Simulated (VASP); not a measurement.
## Molecules on alpha-Al2O3(0001)

Do small molecules bind whole or split on this face, and how strongly? Model: alpha-Al2O3(0001), 2 x 2, three oxygen layers.

Main program and level: VASP 6.6.1; PBE with D3(BJ); plane waves and PAW (Al, O), in the first sound run; inputs show where later runs differ.

**1. The starting structure**

The cell holds 60 atoms: 24 Al and 36 O. Its edges and angles: a = 9.590 Å, b = 9.590 Å, c = 20.052 Å, α = 90.0°, β = 90.0°, γ = 120.0°. It derives from Al2O3. Vacuum lies along c.

**2. Relax the state, PBE**

State “clean”: the free atoms relax, with the lowest layers held.

Level: PBE with D3(BJ); plane waves and PAW (Al, O).

File INCAR:

```
SYSTEM = Al2O3
PREC = Normal
ENCUT = 400
EDIFF = 1E-05
NELM = 120
ISMEAR = 0
SIGMA = 0.05
LREAL = Auto
ALGO = Fast
GGA = PE
IVDW = 12
NBANDS = 186
LASPH = .TRUE.
LORBIT = 11
LWAVE = .FALSE.
LCHARG = .FALSE.
KPAR = 6
IBRION = 2
NSW = 70
ISIF = 2
EDIFFG = -0.05
POTIM = 0.4
MAXMIX = 40
IDIPOL = 3
LDIPOL = .TRUE.
DIPOL = 0.5 0.5 0.5
ISYM = 0
```

File POSCAR:

```
Al2O3
1.0
    9.5901182490      0.0000000000      0.0000000000
   -4.7950591250      8.3052860290      0.0000000000
    0.0000000000      0.0000000000     20.0523300370
Al O
24 36
Selective dynamics
Direct
    0.1666666670      0.3333333330      0.4332896070  T T T
    0.1666666670      0.8333333330      0.4332896070  T T T
    0.6666666670      0.3333333330      0.4332896070  T T T
    0.6666666670      0.8333333330      0.4332896070  T T T
    0.3333333330      0.1666666670      0.3490866140  F F F
    0.3333333330      0.6666666670      0.3490866140  F F F
    0.8333333330      0.1666666670      0.3490866140  F F F
    0.8333333330      0.6666666670      0.3490866140  F F F
    0.0000000000      0.0000000000      0.4578985040  T T T
    0.0000000000      0.5000000000      0.4578985040  T T T
    0.5000000000      0.0000000000      0.4578985040  T T T
    0.5000000000      0.5000000000      0.4578985040  T T T
    0.3333333330      0.1666666670      0.5421014960  T T T
    0.3333333330      0.6666666670      0.5421014960  T T T
    0.8333333330      0.1666666670      0.5421014960  T T T
    0.8333333330      0.6666666670      0.5421014960  T T T
    0.0000000000      0.0000000000      0.6509133860  T T T
    0.0000000000      0.5000000000      0.6509133860  T T T
    0.5000000000      0.0000000000      0.6509133860  T T T
    0.5000000000      0.5000000000      0.6509133860  T T T
    0.1666666670      0.3333333330      0.5667103930  T T T
    0.1666666670      0.8333333330      0.5667103930  T T T
    0.6666666670      0.3333333330      0.5667103930  T T T
    0.6666666670      0.8333333330      0.5667103930  T T T
    0.1531250000      0.0000000000      0.3911881110  F F F
    0.1531250000      0.5000000000      0.3911881110  F F F
    0.6531250000      0.0000000000      0.3911881110  F F F
    0.6531250000      0.5000000000      0.3911881110  F F F
    0.0000000000      0.1531250000      0.3911881110  F F F
    0.0000000000      0.6531250000      0.3911881110  F F F
    0.5000000000      0.1531250000      0.3911881110  F F F
    0.5000000000      0.6531250000      0.3911881110  F F F
    0.3468750000      0.3468750000      0.3911881110  F F F
    0.3468750000      0.8468750000      0.3911881110  F F F
    0.8468750000      0.3468750000      0.3911881110  F F F
    0.8468750000      0.8468750000      0.3911881110  F F F
    0.4864583330      0.1666666670      0.6088118890  T T T
    0.4864583330      0.6666666670      0.6088118890  T T T
    0.9864583330      0.1666666670      0.6088118890  T T T
    0.9864583330      0.6666666670      0.6088118890  T T T
    0.3333333330      0.3197916670      0.6088118890  T T T
    0.3333333330      0.8197916670      0.6088118890  T T T
    0.8333333330      0.3197916670      0.6088118890  T T T
    0.8333333330      0.8197916670      0.6088118890  T T T
    0.1802083330      0.0135416670      0.6088118890  T T T
    0.1802083330      0.5135416670      0.6088118890  T T T
    0.6802083330      0.0135416670      0.6088118890  T T T
    0.6802083330      0.5135416670      0.6088118890  T T T
    0.0135416670      0.3333333330      0.5000000000  T T T
    0.0135416670      0.8333333330      0.5000000000  T T T
    0.5135416670      0.3333333330      0.5000000000  T T T
    0.5135416670      0.8333333330      0.5000000000  T T T
    0.1666666670      0.1802083330      0.5000000000  T T T
    0.1666666670      0.6802083330      0.5000000000  T T T
    0.6666666670      0.1802083330      0.5000000000  T T T
    0.6666666670      0.6802083330      0.5000000000  T T T
    0.3197916670      0.4864583330      0.5000000000  T T T
    0.3197916670      0.9864583330      0.5000000000  T T T
    0.8197916670      0.4864583330      0.5000000000  T T T
    0.8197916670      0.9864583330      0.5000000000  T T T
```

File KPOINTS:

```
Automatic mesh
0
Gamma
3 3 1
0 0 0
```

PAW data sets: Al and O (PBE family, release 64).

Command:

```console
$ mpirun -np 6 vasp_std
```

The program printed:

```text
[banner, memory and clock lines left out]
running    6 mpi-ranks, on    1 nodes
[...]
|                                                                             |
|           W    W    AA    RRRRR   N    N  II  N    N   GGGG   !!!           |
|           W    W   A  A   R    R  NN   N  II  NN   N  G    G  !!!           |
|           W    W  A    A  R    R  N N  N  II  N N  N  G       !!!           |
|           W WW W  AAAAAA  RRRRR   N  N N  II  N  N N  G  GGG   !            |
|           WW  WW  A    A  R   R   N   NN  II  N   NN  G    G                |
|           W    W  A    A  R    R  N    N  II  N    N   GGGG   !!!           |
|                                                                             |
|     For optimal performance we recommend to set                             |
|       NCORE = 2 up to number-of-cores-per-socket                            |
|     NCORE specifies how many cores store one orbital (NPAR=cpu/NCORE).      |
|     This setting can greatly improve the performance of VASP for DFT.       |
[...]
|     along the dipole correction (vacuum dimension) or perhaps               |
|     increasing the precision of your calculation.                           |
|                                                                             |

   1 F= -.42446942E+03 E0= -.42446776E+03  d E =-.424469E+03
[... from here on, the cycles between the ionic steps are left out ...]
   2 F= -.43124137E+03 E0= -.43124137E+03  d E =-.677195E+01
   3 F= -.43149078E+03 E0= -.43149078E+03  d E =-.702136E+01
   5 F= -.43381435E+03 E0= -.43381435E+03  d E =-.232357E+01
   7 F= -.43446970E+03 E0= -.43446970E+03  d E =-.655352E+00
   9 F= -.43477506E+03 E0= -.43477506E+03  d E =-.305360E+00
  11 F= -.43491926E+03 E0= -.43491926E+03  d E =-.144206E+00
  13 F= -.43503272E+03 E0= -.43503272E+03  d E =-.113451E+00
  15 F= -.43511781E+03 E0= -.43511781E+03  d E =-.850897E-01
  17 F= -.43515193E+03 E0= -.43515193E+03  d E =-.341276E-01
  19 F= -.43515859E+03 E0= -.43515859E+03  d E =-.666161E-02
  21 F= -.43516297E+03 E0= -.43516297E+03  d E =-.437590E-02
  23 F= -.43516584E+03 E0= -.43516584E+03  d E =-.286841E-02
  24 F= -.43516714E+03 E0= -.43516714E+03  d E =-.129671E-02
  25 F= -.43516720E+03 E0= -.43516720E+03  d E =-.136376E-02
[...]
reached required accuracy - stopping structural energy minimisation
```

It took 27 min on 6 MPI ranks of Intel Xeon 6975P-C (Granite Rapids), shared host; peak memory 6.7 GiB.

Lines that name or quote the potential files are left out of all logs, and their timing lines are given in words.

From OUTCAR (step 2):

```text
 Edisp (eV)   -9.67413

 Edisp (eV)   -9.67402

  Total      -1.20954    -1.46619   -42.54665    -0.15889    -0.00113     0.00414
  in kB      -1.21336    -1.47081   -42.68080    -0.15939    -0.00113     0.00415
  external pressure =      -15.12 kB  Pullay stress =        0.00 kB

 POSITION                                       TOTAL-FORCE (eV/Angst)
 -----------------------------------------------------------------------------------
      0.00002      2.76843      8.67770        -0.000424     -0.000526      0.011885
     -2.39753      6.92106      8.67772         0.000204      0.000244      0.010250
      4.79506      2.76844      8.67770         0.000274     -0.000934      0.011366
      2.39754      6.92106      8.67771        -0.000237      0.000641      0.010954
      2.39753      1.38421      7.00000        -0.000046      0.000092      6.329972
     -0.00000      5.53686      7.00000        -0.000012      0.000074      6.329970
      7.19259      1.38421      7.00000        -0.000056      0.000105      6.329970
      4.79506      5.53686      7.00000        -0.000028      0.000046      6.329947
     -4.79504      8.30525      8.99079        -0.000574      0.001482      0.027680
     -2.39753      4.15266      8.99079         0.000524     -0.001613      0.027666
     -0.00000      8.30526      8.99079         0.000817      0.000967      0.027753
      2.39755      4.15265      8.99079        -0.000492     -0.000717      0.027706
      2.39755      1.38415     10.98232        -0.000161      0.001152     -0.004101
     -0.00001      5.53685     10.98233         0.001319     -0.001754     -0.004735
[...]
-----------------------------------------------------------------------------------
    total drift:                                0.001624     -0.002574      0.296600

  FREE ENERGIE OF THE ION-ELECTRON SYSTEM (eV)
  ---------------------------------------------------
  free  energy   TOTEN  =      -435.1672023436 eV

  energy  without entropy=     -435.1672023436  energy(sigma->0) =     -435.16720234

 reached required accuracy - stopping structural energy minimisation

[... 3 further parts left out ...]
[key lines of the parts left out:]
E-fermi :  -1.3074
```

Numbers from this step:

```
energy(sigma→0) of the program : -435.1672 eV
ionic steps                    : 25
```

(Part 1 of 3 ends here.)

[Lines on the potential files, build, host, timing and source positions are cut from VASP's logs without a mark.]

[Logs are printed without paths, hosts, clocks, repeated set-up lines and the standing remarks that a program may print on its own settings, such as how far it seeks lower states.]

[Hosts, paths, dates, database ids (printed as entryN), source tags and the programs' standing remarks are cut or masked in the printed files.]

[In band tables of VASP the shares of atoms and orbitals are scaled to a sum of 1 inside the atoms' spheres.]
